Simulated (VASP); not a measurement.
TiO$_{2}$ (space group Imma): computed properties

All values below come from r2SCAN meta-GGA, VASP's PBE PAW potentials (set 64) (plane waves; VASP).

```
Property                                                                                 Result
---------------------------------------------  ------------------------------------------------
space group                                                                           Imma (74)
cell                                           a = 5.919 Å, b = c = 6.510 Å, α = β = γ = 90.00°
volume per atom                                                                  10.45 Å^3/atom
band gap (over mesh and band path)                                                      2.21 eV
smallest direct gap (over mesh and band path)                                           2.21 eV
band-edge character                                                              direct, Γ to Γ
density                                                                              4.23 g/cm³
```

```
TiO2
1.0
   -2.95959     3.25503     3.25504
    2.95959    -3.25503     3.25504
    2.95959     3.25503    -3.25504
Ti O
4 8
Direct
  0.50168   0.75168   0.75000
  0.49832   0.24832   0.25000
  0.00000   0.00000   0.50000
  0.00000   0.50000   0.00000
  0.30454   0.30483   0.50029
  0.69546   0.69517   0.49971
  0.30454   0.80425   0.99971
  0.69546   0.19575   0.00029
  0.19518   0.24972   0.94546
  0.80482   0.75028   0.05454
  0.80425   0.24972   0.55454
  0.19575   0.75028   0.44546
```

The structure comes from a computed database's TiO2 entry (Imma); how it stands against other phases isn't given here. It was relaxed first. Symmetry was kept, so distortions that lower it aren't found.
